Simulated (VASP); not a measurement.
Calculation: rev-vdW-DF2, VASP's PBE PAW potentials (set 64) (plane waves; VASP 6.6.1).

VASP input:

**POSCAR**
```
ZrSe2
1.0
  1.8481952154  -3.2011682392   0.0000000000
  1.8481952154   3.2011682392   0.0000000000
  0.0000000000   0.0000000000   6.0086998292
Zr Se
1 2
Cartesian
  1.8481952154  -3.2011682392   0.0000000000
  1.8481952154   1.0670582138   1.5561088180
  1.8481952154  -1.0670582138   4.4525910112
```

**INCAR**
```
LWAVE  =  .FALSE.
LMAXMIX  =  4
EDIFF  =  1E-7   # SCF stop (eV)
LUSE_VDW  =  .TRUE.
GGA  =  MK
SIGMA  =  0.05   # width (eV)
ALGO  =  Normal   # blocked Davidson
ISIF  =  4
ENCUT  =  520   # plane-wave cut-off (eV)
SYSTEM  =  ZrSe2
AGGAC  =  0.0
ISMEAR  =  0   # Gaussian
IBRION  =  2   # conjugate gradients
LCHARG  =  .FALSE.
PREC  =  Accurate
NSW  =  30
LASPH  =  .TRUE.
EDIFFG  =  -0.01   # ionic stop
ZAB_VDW  =  -1.8867
PARAM2  =  0.7114
LREAL  =  .FALSE.
PARAM1  =  0.1234568
NELM  =  100   # most electronic steps
```

**KPOINTS**
```
Automatic
0
Gamma
  7 7 4
0 0 0
```

POTCAR, in this order: Zr_sv Se (PBE.64 set). Program: vasp_std.

**Question.** What will the output report for the number of irreducible k-points (NKPTS), largest plane-wave count, number of space-group operations, FFT grid (NGX, NGY, NGZ)?

**Answer.** 
| Quantity | Value |
|---|---|
| number of irreducible k-points (NKPTS) | 28 |
| largest plane-wave count | 1928 |
| number of space-group operations | 12 |
| FFT grid (NGX, NGY, NGZ) | 28 × 28 × 48 |

The compound is ZrSe2 in the 1T layered structure. This cell is one point of a volume scan, at 0.94 of the reference volume. Symmetry was kept, so distortions that lower it aren't found.
